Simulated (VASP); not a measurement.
A convergence study with VASP on SnTe (rock salt): a few settings are varied, all else stays as given below, so the limit is that of these other settings. The cell's lengths are 1 % over those of the tabulated start and one atom is moved, so it is off equilibrium.

```yaml
crystal:
  lattice:
    - [0.00000, 3.19160, 3.19160]
    - [3.19160, 0.00000, 3.19160]
    - [3.19160, 3.19160, 0.00000]
  atoms:
    - { symbol: Sn, position: [0.00000, 0.00000, 0.00000] }
    - { symbol: Te, position: [0.49051, 0.50949, 0.50949] }
```

Level of theory: PBE GGA, VASP's PBE PAW potentials (set 64) (plane waves; VASP). The last row used: ADDGRID = .TRUE., 500 eV cut-off, 8×8×8 Γ-centred mesh, Gaussian smearing of 0.050 eV, potentials Sn_d Te.

Unless said otherwise, spin-orbit coupling is left out, though it shifts the bands of the heavy elements here. Gaps are read on the run's mesh, which can miss a band edge.

```
setting                                         E (eV/atom)  pressure (GPa)  largest force (eV/Å)  gap on the mesh (eV)  plane waves
----------------------------------------------  -----------  --------------  --------------------  --------------------  -----------
ADDGRID = unset, ENCUT = 200, PREC = Low            -3.7333           -7.22                 0.015                 0.152          444
ADDGRID = unset, ENCUT = 200, PREC = Normal         -3.7320           -7.17                 0.017                 0.152          444
ADDGRID = .TRUE., ENCUT = 200, PREC = Normal        -3.7317           -7.19                 0.017                 0.152          444
ADDGRID = .TRUE., ENCUT = 200, PREC = Accurate      -3.7308           -7.17                 0.017                 0.152          444
ADDGRID = unset, ENCUT = 300, PREC = Low            -3.7827            0.35                 0.017                 0.150          778
ADDGRID = unset, ENCUT = 300, PREC = Normal         -3.7810            0.39                 0.018                 0.150          778
ADDGRID = .TRUE., ENCUT = 300, PREC = Normal        -3.7810            0.38                 0.018                 0.150          778
ADDGRID = .TRUE., ENCUT = 300, PREC = Accurate      -3.7810            0.38                 0.018                 0.150          778
ADDGRID = unset, ENCUT = 400, PREC = Low            -3.7833            0.51                 0.017                 0.150         1243
ADDGRID = unset, ENCUT = 400, PREC = Normal         -3.7816            0.54                 0.018                 0.150         1243
ADDGRID = .TRUE., ENCUT = 400, PREC = Normal        -3.7816            0.54                 0.018                 0.150         1243
ADDGRID = .TRUE., ENCUT = 400, PREC = Accurate      -3.7815            0.54                 0.018                 0.150         1243
ADDGRID = unset, ENCUT = 500, PREC = Low            -3.7825            0.59                 0.018                 0.150         1676
ADDGRID = unset, ENCUT = 500, PREC = Normal         -3.7816            0.56                 0.018                 0.150         1676
ADDGRID = .TRUE., ENCUT = 500, PREC = Normal        -3.7816            0.56                 0.018                 0.150         1676
ADDGRID = .TRUE., ENCUT = 500, PREC = Accurate      -3.7816            0.56                 0.018                 0.150         1676
```

Left out are rungs that failed or repeat a setting and relaxations that didn't move; long series are thinned to 24 rows.

The compound is SnTe in the rock salt structure, which distorts at low temperature. The cell was not relaxed at this level, it is distorted from the ideal structure.
